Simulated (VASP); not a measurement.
Consider the following.

```yaml
crystal:
  lattice:
    - [6.00152, 0.00000, 0.00000]
    - [0.00000, 4.24372, 0.00000]
    - [0.00000, 0.00000, 28.11965]
  atoms:
    - { symbol: Hg, position: [0.94929, 0.00000, 0.66857] }
    - { symbol: Hg, position: [0.50325, 0.50000, 0.62217] }
    - { symbol: Hg, position: [0.00696, 0.00000, 0.52996] }
    - { symbol: Hg, position: [0.50696, 0.50000, 0.47004] }
    - { symbol: Hg, position: [0.00325, 0.00000, 0.37783] }
    - { symbol: Hg, position: [0.44929, 0.50000, 0.33143] }
    - { symbol: S, position: [0.26540, 0.00000, 0.60930] }
    - { symbol: S, position: [0.76040, 0.50000, 0.69405] }
    - { symbol: S, position: [0.26470, 0.00000, 0.45824] }
    - { symbol: S, position: [0.76470, 0.50000, 0.54176] }
    - { symbol: S, position: [0.26040, 0.00000, 0.30595] }
    - { symbol: S, position: [0.76540, 0.50000, 0.39070] }
```

All values below come from PBE GGA, VASP's PBE PAW potentials (set 64) (plane waves; VASP). Settings: PREC = Normal, 400 eV cut-off, 4×5×1 Γ-centred mesh, Gaussian smearing of 0.050 eV, potentials Hg S.

Unless said otherwise, spin-orbit coupling is left out, though it shifts the bands of the heavy elements here.

Q: What does the run give for the energy per atom (σ→0), band gap (on the k-mesh) with the smallest direct gap where there is one?

A: 
```
Item                                         Result
-----------------------------------  --------------
band gap (on the k-mesh)                    0.44 eV
smallest direct gap (on the k-mesh)         0.44 eV
energy per atom (σ→0)                -2.234 eV/atom
```

The cell is a thin slab with vacuum, built from HgS (zinc blende, metacinnabar; cinnabar is the stable form): (110) face.
